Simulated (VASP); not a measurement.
OSZICAR of a VASP run on Sc6C7:

File OSZICAR:
```
       N       E                     dE             d eps       ncg     rms          rms(c)
DAV:   1    -0.200971145272E+03   -0.20097E+03   -0.31368E-05  2784   0.246E-02    0.962E-03
DAV:   2    -0.200971228765E+03   -0.83493E-04   -0.30797E-04  3160   0.714E-02    0.439E-02
DAV:   3    -0.200971143751E+03    0.85014E-04   -0.23375E-04  2616   0.568E-02    0.120E-02
DAV:   4    -0.200971140356E+03    0.33943E-05   -0.24782E-05  2248   0.202E-02    0.176E-03
DAV:   5    -0.200971140481E+03   -0.12488E-06   -0.24267E-06  1920   0.761E-03
   1 F= -.20667728E+03 E0= -.20667734E+03  d E =0.169809E-03
```

Which electronic solver shows in the log?

It is blocked Davidson (ALGO = Normal, or the opening steps of other solvers). The INCAR had ALGO = Normal.

Can the final energy be trusted as converged?

Self-consistency was reached. It stopped with EDIFF = 1E-6, NELM = 100 (PBE GGA with D3 dispersion (Becke-Johnson damping), plane waves, VASP's PBE PAW potentials (set 64)). This was a single-point run at fixed atoms, so it doesn't show whether the geometry is relaxed.

The cell is one graphene layer on a three-layer Sc slab, with vacuum, on one shared in-plane lattice. Sc6C7 is only its overall composition, not a bulk compound.
